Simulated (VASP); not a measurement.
# ZnSb (R-3m) in VASP: single point with r2SCAN

Aim: the single point of ZnSb with r2SCAN.

Everything below comes from runs of VASP 6.6.1. Logs are shortened: lines on timing, memory, paths and dates and some standing lists are left out, and cuts for length are marked.

### Step 1. The cell of the first run

It takes space group R-3m (No. 166, trigonal). Conventional cell: a = 3.268 Å, b = 3.268 Å, c = 15.614 Å, α = 90.00°, β = 90.00°, γ = 120.00°. Within 4.2 Å of Zn (site symmetry -3m) lie 6 Sb at 3.21 Å and 6 Zn at 3.27 Å. Within 4.2 Å of Sb (site symmetry -3m) lie 6 Zn at 3.21 Å and 6 Sb at 3.27 Å.

### Step 2. Single point, r2SCAN

POSCAR reads:

```
ZnSb
1.0
    1.6339733795      0.9433749705      5.2045078015
   -1.6339733795      0.9433749705      5.2045078015
    0.0000000000     -1.8867499410      5.2045078015
Zn Sb
1 1
Direct
    0.0000000000      0.0000000000      0.0000000000
    0.5000000000      0.5000000000      0.5000000000
```

INCAR.step1 reads:

```
SYSTEM = ZnSb
PREC     = Accurate       ! precision mode
ENCUT    = 520            ! plane-wave cutoff, eV
ISMEAR   = 0              ! smearing method
SIGMA    = 0.1            ! smearing width, eV
LREAL    = .FALSE.        ! projectors in reciprocal space
LASPH    = .TRUE.         ! aspherical terms in the spheres
NELM     = 100            ! most SCF steps
NBANDS   = 16             ! bands
GGA      = PE             ! functional
ALGO     = Normal         ! electronic algorithm
EDIFF    = 1E-4           ! SCF threshold, eV
LWAVE    = .TRUE.         ! write WAVECAR
LCHARG   = .FALSE.        ! write CHGCAR
```

INCAR.step2 reads:

```
SYSTEM = ZnSb
PREC     = Accurate       ! precision mode
ENCUT    = 520            ! plane-wave cutoff, eV
EDIFF    = 1E-7           ! SCF threshold, eV
ISMEAR   = 0              ! smearing method
SIGMA    = 0.1            ! smearing width, eV
LREAL    = .FALSE.        ! projectors in reciprocal space
LASPH    = .TRUE.         ! aspherical terms in the spheres
NELM     = 100            ! most SCF steps
ALGO     = Normal         ! electronic algorithm
ISIF     = 2              ! what is computed and relaxed
LWAVE    = .FALSE.        ! write WAVECAR
LCHARG   = .TRUE.         ! write CHGCAR
METAGGA  = R2SCAN         ! meta-GGA
LMIXTAU  = .TRUE.       
LELF     = .TRUE.         ! ELF
LVHAR    = .TRUE.       
NBANDS   = 16             ! bands
ISTART   = 1
```

KPOINTS reads:

```
regular mesh
0
G
  6 6 6
  0 0 0
```

Potentials or basis: VASP PAW PBE potentials, release 64 (Zn, Sb).

On the command line:

```
cat potpaw_PBE.64/Zn/POTCAR potpaw_PBE.64/Sb/POTCAR > POTCAR
cp INCAR.step1 INCAR
mpirun -np 1 vasp_std > vasp.out
cp INCAR.step2 INCAR
mpirun -np 1 vasp_std > vasp.out
```

OUTCAR:

```text
SYSTEM = ZnSb
   PREC = Accurate
   ENCUT = 520
   EDIFF = 1E-7
   ISMEAR = 0
   LREAL = .FALSE.
   LASPH = .TRUE.
   NELM = 100
   ISIF = 2
   METAGGA = R2SCAN
   ISTART = 1

 ion  position               nearest neighbor table
   1  0.000  0.000  0.000-   2 3.21   2 3.21   2 3.21   2 3.21   2 3.21   2 3.21
   2  0.500  0.500  0.500-   1 3.21   1 3.21   1 3.21   1 3.21   1 3.21   1 3.21

  LATTYP: Found a trigonal (rhomboedric) cell.
 ALAT       =     5.5359485904
 COS(alpha) =     0.8257648184

  Lattice vectors:

 A1 = (   1.6339733795,   0.9433749705,   5.2045078015)
 A2 = (  -1.6339733795,   0.9433749705,   5.2045078015)
 A3 = (   0.0000000000,  -1.8867499410,   5.2045078015)

Analysis of symmetry for initial positions (statically):
=====================================================================
 Subroutine PRICEL returns:
 Original cell was already a primitive cell.

 Routine SETGRP: Setting up the symmetry group for a
 trigonal (rhombohedral) supercell.

 Subroutine GETGRP returns: Found 12 space group operations
 (whereof 12 operations were pure point group operations)
 out of a pool of 12 trial point group operations.

The static configuration has the point symmetry D_3d.

Analysis of symmetry for dynamics (positions and initial velocities):
=====================================================================
 Subroutine PRICEL returns:
 Original cell was already a primitive cell.

 Routine SETGRP: Setting up the symmetry group for a
 trigonal (rhombohedral) supercell.

 Subroutine GETGRP returns: Found 12 space group operations
 (whereof 12 operations were pure point group operations)
 out of a pool of 12 trial point group operations.

The dynamic configuration has the point symmetry D_3d.

 Subroutine INISYM returns: Found 12 space group operations
 (whereof 12 operations are pure point group operations),
 and found     1 'primitive' translations

----------------------------------------------------------------------------------------

                                     Primitive cell

  volume of cell :      48.1349

  direct lattice vectors                    reciprocal lattice vectors
     1.633973379  0.943374970  5.204507802     0.306002537  0.176670647  0.064047043
    -1.633973379  0.943374970  5.204507802    -0.306002537  0.176670647  0.064047043
     0.000000000 -1.886749941  5.204507802     0.000000000 -0.353341295  0.064047043

  length of vectors
     5.535948590  5.535948590  5.535948590     0.359099003  0.359099003  0.359099003

  position of ions in fractional coordinates (direct lattice)
     0.000000000  0.000000000  0.000000000
     0.500000000  0.500000000  0.500000000

  ion indices of the primitive-cell ions
   primitive index   ion index
                 1           1
                 2           2

----------------------------------------------------------------------------------------

 KPOINTS: regular mesh

Automatic generation of k-mesh.
 Grid dimensions read from file:
 generate k-points for:    6    6    6

 Generating k-lattice:

  Cartesian coordinates                     Fractional coordinates (reciprocal lattice)
     0.051000423  0.029445108  0.010674507     0.166666667  0.000000000  0.000000000
    -0.051000423  0.029445108  0.010674507     0.000000000  0.166666667  0.000000000
     0.000000000 -0.058890216  0.010674507     0.000000000  0.000000000  0.166666667

  Length of vectors
     0.059849834  0.059849834  0.059849834

  Shift w.r.t. Gamma in fractional coordinates (k-lattice)
     0.000000000  0.000000000  0.000000000

 Subroutine IBZKPT returns following result:
 ===========================================

 Found     32 irreducible k-points:

 Following reciprocal coordinates:
            Coordinates               Weight
  0.000000  0.000000  0.000000      1.000000
  0.166667  0.000000 -0.000000      6.000000
  0.333333  0.000000  0.000000      6.000000
  0.500000  0.000000 -0.000000      3.000000
  0.166667  0.166667 -0.000000      6.000000
  0.333333  0.166667 -0.000000     12.000000
[... 16 lines left out ...]
  0.500000  0.500000  0.166667      6.000000
 -0.333333  0.500000  0.166667     12.000000
 [... further k-points ...]
   k-points           NKPTS =     32   k-points in BZ     NKDIM =     32   number of bands    NBANDS=     16
   number of dos      NEDOS =    301   number of ions     NIONS =      2
   total plane-waves  NPLWV =  74088
   dimension x,y,z NGX =    42 NGY =   42 NGZ =   42
   dimension x,y,z NGXF=    84 NGYF=   84 NGZF=   84
   ions per type =               1   1
   NGX,Y,Z   is equivalent  to a cutoff of  12.61, 12.61, 12.61 a.u.
   NGXF,Y,Z  is equivalent  to a cutoff of  25.23, 25.23, 25.23 a.u.
 SYSTEM =  ZnSb
   PREC   = accura    normal or accurate (medium, high low for compatibility)
   ISTART =      1    job   : 0-new  1-cont  2-samecut
   ICHARG =      0    charge: 1-file 2-atom 10-const
   ISPIN  =      1    spin polarized calculation?
   LNONCOLLINEAR =      F non collinear calculations
   LSORBIT =      F    spin-orbit coupling
   LASPH  =      T    aspherical Exc in radial PAW
   ENCUT  =  520.0 eV  38.22 Ry    6.18 a.u.  10.29 10.29 10.29*2*pi/ulx,y,z
   NELM   =    100;   NELMIN=  2; NELMDL=  0     # of ELM steps
   EDIFF  = 0.1E-06   stopping-criterion for ELM
   LREAL  =      F    real-space projection
   EDIFFG = 0.1E-05   stopping-criterion for IOM
   NSW    =      0    number of steps for IOM
   IBRION =     -1    ionic relax: 0-MD 1-quasi-New 2-CG
   NFREE  =      0    steps in history (QN), initial steepest desc. (CG)
   ISIF   =      2    stress and relaxation
   ISYM   =      2    0-nonsym 1-usesym 2-fastsym
   POTIM  = 0.5000    time-step for ionic-motion
   TEBEG  =    0.0;   TEEND  =   0.0 temperature during run
   PSTRESS=    0.0 pullay stress
   NELECT =      17.0000    total number of electrons
   NUPDOWN=      -1.0000    fix difference up-down
   EMIN   =  10.00;   EMAX   =-10.00  energy-range for DOS
   EFERMI =   0.00;   METHOD = LEGACY
   ISMEAR =     0;   SIGMA  =   0.10  broadening in eV -4-tet -1-fermi 0-gaus
   EFERMI_NEDOS =   21; number of points for ismear=-14 and -15
   IALGO  =     38    algorithm
   IMIX   =      4    mixing-type and parameters
     AMIX     =   0.40;   BMIX     =  1.00
     AMIX_MAG =   1.60;   BMIX_MAG =  1.00
  volume/ion in A,a.u.               =      24.07       162.42
  Fermi-wavevector in a.u.,A,eV,Ry     =   1.157189  2.186771 18.219384  1.339087
  Thomas-Fermi vector in A             =   2.293803
   LORBIT       =      0    0 simple, 1 ext, 2 COOP (PROOUT), +10 PAW based schemes
   METAGGA = R2SCAN    functional components
   LHFCALC =     F    Hartree Fock is set to
   AEXX    =    0.0000 exact exchange contribution
   IVDW    =     0    specifies the selected vdW correction
   LEPSILON=     F    determine dielectric tensor
   LRPA    =     F    only Hartree local field effects (RPA)
 non-spin polarized calculation
 Gauss-broadening in eV      SIGMA  =   0.10
  energy-cutoff  :      520.00
  volume of cell :       48.13
 maximum number of plane-waves:      1312
 NGX is ok and might be reduce to    42
   NGX = 21   NGY = 21   NGZ = 21

 number of electron      17.0000005 magnetization

 Free energy of the ion-electron system (eV)
  ---------------------------------------------------
  ext. energy  EPLUGINS =         0.00000000
  ---------------------------------------------------
  free energy    TOTEN  =       -33.71769356 eV

  energy without entropy =      -33.71354892  energy(sigma->0) =      -33.71562124

 E-fermi :   5.0078     XC(G=0): -10.7351

 val. band max:        4.9599479342   @ k =   0.3333   0.3333   0.1667
 cond. band min:       5.0758029898   @ k =  -0.1667   0.3333   0.1667
 fundamental gap:      0.1158550556
 Fermi energy:         5.0078150350

 k-point     1 :       0.0000    0.0000    0.0000
  band No.  band energies     occupation
      1      -7.3146      2.00000
      2      -2.4147      2.00000
      3      -2.2790      2.00000
      4      -2.2790      2.00000
      5      -2.1386      2.00000
      6      -2.1386      2.00000
[... 8 lines left out ...]
     15      16.5410      0.00000
     16      16.5410      0.00000

 k-point     2 :       0.1667    0.0000   -0.0000
  band No.  band energies     occupation
      1      -6.7592      2.00000
      2      -2.3622      2.00000
      3      -2.2847      2.00000
      4      -2.2238      2.00000
      5      -2.2212      2.00000
      6      -2.1512      2.00000
[... 8 lines left out ...]
     15      17.4512      0.00000
     16      18.1494      0.00000

 k-point     3 :       0.3333    0.0000    0.0000
  band No.  band energies     occupation
      1      -5.1437      2.00000
      2      -2.4366      2.00000
      3      -2.3455      2.00000
      4      -2.1778      2.00000
      5      -2.1778      2.00000
      6      -2.1007      2.00000
[... 8 lines left out ...]
     15      15.5809      0.00000
     16      18.3758      0.00000

 k-point     4 :       0.5000    0.0000   -0.0000
  band No.  band energies     occupation
      1      -3.3359      2.00000
      2      -2.4872      2.00000
      3      -2.4379      2.00000
      4      -2.2946      2.00000
      5      -2.1909      2.00000
      6      -2.0390      2.00000
[... 8 lines left out ...]
     15      14.7395      0.00000
     16      19.6045      0.00000
[... 324 lines left out ...]
 k-point    22 :      -0.1667    0.3333    0.1667
  band No.  band energies     occupation
      1      -3.8126      2.00000
      2      -2.3723      2.00000
      3      -2.3349      2.00000
      4      -2.2398      2.00000
      5      -2.1576      2.00000
      6      -1.9994      2.00000
[... 8 lines left out ...]
     15      15.9797      0.00000
     16      16.9736      0.00000

 k-point    23 :       0.5000    0.5000    0.1667
  band No.  band energies     occupation
      1      -4.9850      2.00000
      2      -2.4114      2.00000
      3      -2.2344      2.00000
      4      -2.1696      2.00000
      5      -2.1518      2.00000
      6      -2.1012      2.00000
[... 8 lines left out ...]
     15      14.6397      0.00000
     16      17.2046      0.00000

 k-point    24 :      -0.3333    0.5000    0.1667
  band No.  band energies     occupation
      1      -3.7361      2.00000
      2      -2.3654      2.00000
      3      -2.2276      2.00000
      4      -2.2111      2.00000
      5      -2.1160      2.00000
      6      -1.9911      2.00000
[... 8 lines left out ...]
     15      14.7124      0.00000
     16      15.4088      0.00000

 [... further k-points ...]
[... 5 lines left out ...]
  --------------------------------------------------------------------------------------
  -------------------------------------------------------------------------------------
  Total        0.0222684      0.0222684     -2.4917971      0.0000000     -0.0000000      0.0000000
  in kB        0.7412055      0.7412055    -82.9398052      0.0000000     -0.0000000      0.0000000
  external PRESSURE =     -27.1524647 kB  Pullay stress =       0.0000000 kB

 VOLUME and BASIS-vectors are now :
 -----------------------------------------------------------------------------
  energy-cutoff  :      520.00
  volume of cell :       48.13
      direct lattice vectors                 reciprocal lattice vectors
     1.633973379  0.943374970  5.204507802     0.306002537  0.176670647  0.064047043
    -1.633973379  0.943374970  5.204507802    -0.306002537  0.176670647  0.064047043
     0.000000000 -1.886749941  5.204507802     0.000000000 -0.353341295  0.064047043

 POSITION                                       TOTAL-FORCE (eV/Angst)
 -----------------------------------------------------------------------------------
      0.00000      0.00000      0.00000         0.000000     -0.000000      0.000000
      0.00000      0.00000      7.80676        -0.000000      0.000000     -0.000000
 -----------------------------------------------------------------------------------
    total drift:                                0.000000      0.000000      0.000000

  FREE ENERGIE OF THE ION-ELECTRON SYSTEM (eV)
  ---------------------------------------------------
  free  energy   TOTEN  =       -33.7176935595 eV

  energy  without entropy=      -33.7135489178  energy(sigma->0) =      -33.71562124
```

Run time: 6.5 min. Hardware: 1 thread of Oxide Virtual Turin-like, shared host; peak memory 0.26 GiB.

Results:

* Free energy: -33.7177 eV
* Pressure: -2.7 GPa

Caveat: the k points lie up to 0.38 Å⁻¹ apart; the PAW data sets were made with another functional, which shifts forces and pressure a little; spin-orbit coupling is left out, which moves the levels of the heavy elements.
